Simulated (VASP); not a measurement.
# GdSeCl: relaxation of the atoms with PBE+D3(BJ)+U

The system is GdSeCl, a slab with vacuum.

```
Gd Se Cl
1.0
     3.86885    0.00000    0.00000
    -1.93443    3.35052    0.00000
     0.00000    0.00000   32.00000
Gd Se Cl
1 1 1
Direct
  0.00000 0.00000 0.50222
  0.33333 0.66667 0.55208
  0.33333 0.66667 0.44571
```

The cell was built by a generator and needn't be a form met in nature.

The cell isn't the ideal one: biaxial strain -0.020, atoms relaxed.

| Item | Value |
| --- | --- |
| Program | VASP 6.6.1 |
| Task | relaxation of the atoms |
| Functional | PBE |
| Dispersion | D3(BJ) |
| Potentials or basis | VASP PAW PBE potentials, release 64 (Gd, Se, Cl) |
| Cutoff | 520 eV |
| k mesh | 9 × 9 × 1 |
| Occupations | gaussian, width 0.02 eV |
| Spin | collinear spin, typed start |
| Starting moments | [7.71, 0.0, 0.0] μB |
| Hubbard terms | Gd f U = 6.0 eV |
| Dipole correction | yes |
| Further INCAR settings | ALGO = Normal; EDIFF = 1e-06; IBRION = 2; EDIFFG = -0.01; NSW = 60 |

```
Energy gained by relaxing                             : 2.2 meV/atom
Ionic steps                                           : 5
Band gap on the k mesh                                : 2.02 eV, indirect (least direct gap 2.16 eV)
Net moment                                            : 7.00 μB per cell
Site moments                                          : Gd +6.88; Se -0.07; Cl -0.02 μB
Valence electrons inside the program's atomic spheres : Gd 15.17; Se 3.90; Cl 5.14
Dispersion energy per atom                            : -0.225 eV
```

Step by step:
```tsv
step	energy change (eV)	largest force (eV/Å)	pressure (GPa)
1	0.0000	0.3410	0.46
2	-0.0052	0.1220	0.36
3	-0.0055	0.1210	0.33
4	-0.0064	0.0516	0.30
5	-0.0066	0.0011	0.28
```

Final structure:
```xyz
3
Lattice="3.8689 0.0000 0.0000 -1.9344 3.3505 0.0000 0.0000 0.0000 32.0000" Properties=species:S:1:pos:R:3 pbc="T T T"
Gd    0.0000    0.0000   16.0640
Se    0.0000    2.2337   17.6937
Cl    0.0000    2.2337   14.2423
```

Levels at points of the mesh, in eV from the valence-band top:
Spin up:
```
           k point  band 16  band 17  band 18  band 19  band 20  band 21  band 22  band 23
(0.00, 0.00, 0.00)    -2.50    -0.87    -0.09    -0.09     3.34     3.79     3.86     3.86
```
Spin down:
```
           k point  band 9  band 10  band 11  band 12  band 13  band 14  band 15  band 16
(0.00, 0.00, 0.00)   -2.50    -0.87     0.00     0.00     3.32     3.92     4.28     4.28
```

Eigenvalues of the final occupation matrices:
| site | spin | trace | eigenvalues |
| --- | --- | --- | --- |
| site 1 f | 1 | 6.94 | 0.99 0.99 0.99 0.99 0.99 0.99 0.99 |
| site 1 f | 2 | 0.03 | 0.00 0.00 0.00 0.00 0.00 0.01 0.01 |

It took 37 min on 1 thread of AMD EPYC 7R13 Processor (Zen 3) (shared host), peak memory 0.82 GiB.

Caveat: spin-orbit coupling is left out, which moves the levels of the heavy elements. The state reached can hang on the start; a lower one may exist.
